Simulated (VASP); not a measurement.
The system is GaS monolayer.

The cell holds 4 atoms: 2 Ga and 2 S. Cell: a = 3.613 Å, b = 3.613 Å, c = 22.000 Å, α = 90.0°, β = 90.0°, γ = 120.0°. Vacuum lies along c.

```
Ga S
1.0
     3.61349    0.00000    0.00000
    -1.80675    3.12938    0.00000
     0.00000    0.00000   22.00000
Ga S
2 2
Direct
  0.33333 0.66667 0.44400
  0.33333 0.66667 0.55600
  0.66667 0.33333 0.39363
  0.66667 0.33333 0.60637
```

Level of theory: optB86b-vdW; plane waves and PAW (Ga, S), in VASP 6.6.1. Run with PAW datasets (Ga, S), PAW release PBE 64, 12×12×1 k-mesh, ENCUT 350 eV, ISMEAR 0, SIGMA 0.03 eV. All runs are without spin polarisation. The bilayer keeps the monolayer's lattice, and only high-symmetry stackings were tried. Semilocal gaps are too small. Levels against the vacuum, binding and the bilayer's gap are without spin-orbit coupling.

**Question.** Give the electronic bands at this level of theory.

The 18 valence electrons fill 9 bands exactly, which allows a gap. On this path the gap is indirect, 2.53 eV, with the valence top between K and Γ and the conduction bottom at Γ. The least direct gap is 2.64 eV.

The electronic bands at the labelled points (eV, zero at the valence-band top; v1 is the highest filled band, c1 the lowest empty one):

| point | v4 | v3 | v2 | v1 | c1 | c2 | c3 | c4 |
| --- | --- | --- | --- | --- | --- | --- | --- | --- |
| Γ | -0.76 | -0.67 | -0.67 | -0.12 | 2.53 | 3.69 | 5.42 | 5.42 |
| 0.46 of the way | -2.21 | -1.39 | -1.24 | -0.06 | 3.38 | 3.55 | 5.55 | 5.58 |
| M | -2.01 | -1.81 | -1.76 | -1.16 | 2.55 | 2.76 | 4.67 | 4.89 |
| 0.54 of the way | -2.92 | -2.36 | -1.58 | -1.16 | 2.97 | 3.49 | 5.02 | 5.62 |
| K | -3.60 | -2.11 | -1.49 | -1.31 | 2.73 | 3.80 | 4.93 | 5.78 |
| 0.46 of the way | -2.32 | -2.06 | -2.04 | -0.22 | 3.66 | 3.91 | 4.89 | 6.11 |
| Γ | -0.76 | -0.67 | -0.67 | -0.12 | 2.53 | 3.69 | 5.42 | 5.42 |

Of the projections kept (Ga, S), the largest for each band there; the rest of the weight can lie on other orbitals:

| point | v4 | v3 | v2 | v1 | c1 | c2 | c3 | c4 |
| --- | --- | --- | --- | --- | --- | --- | --- | --- |
| Γ | S 0.78 | S 0.80 | S 0.80 | S 0.65 | Ga 0.52 | Ga 0.75 | Ga 0.93 | Ga 0.93 |
| M | S 0.66 | S 0.70 | S 0.77 | Ga 0.60 | Ga 0.60 | Ga 0.69 | Ga 0.84 | Ga 0.79 |
| K | S 0.63 | S 0.74 | S 0.82 | Ga 0.75 | Ga 0.64 | Ga 0.67 | Ga 0.55 | Ga 0.74 |
| Γ | S 0.78 | S 0.80 | S 0.80 | S 0.65 | Ga 0.52 | Ga 0.75 | Ga 0.93 | Ga 0.93 |

Measured cost of this study's runs, whether or not they are used above (VASP, GaS, k-mesh 12×12×1, cutoff 350 eV), all on 4 MPI ranks of AMD EPYC 7R43 (Zen 3), shared host:

| run | level | atoms | runs | wall time |
| --- | --- | --- | --- | --- |
| cell relaxation | optB86b-vdW | 4 | 2 | 87 s to 5 min each |
| SCF and bands | optB86b-vdW | 4 | 1 | 51 s |
| SCF | optB86b-vdW | 4 | 2 | 65 to 75 s each |
| SCF and bands | optB86b-vdW, spin-orbit | 4 | 1 | 3.8 min |
| SCF | optB86b-vdW | 8 | 5 | 67 to 93 s each |
| relaxation of atoms | optB86b-vdW | 8 | 1 | 4.9 min |
| SCF and bands | optB86b-vdW | 8 | 1 | 2.1 min |

[Lines on the potential files, build, host, timing and source positions are cut from VASP's logs without a mark.]

[Logs are printed without paths, hosts, clocks, repeated set-up lines and the standing remarks that a program may print on its own settings, such as how far it seeks lower states.]

[Hosts, paths, dates, database ids (printed as entryN), source tags and the programs' standing remarks are cut or masked in the printed files.]

[Runs that stopped without an error message from VASP are left out.]

[In band tables of VASP the shares of atoms and orbitals are scaled to a sum of 1 inside the atoms' spheres.]
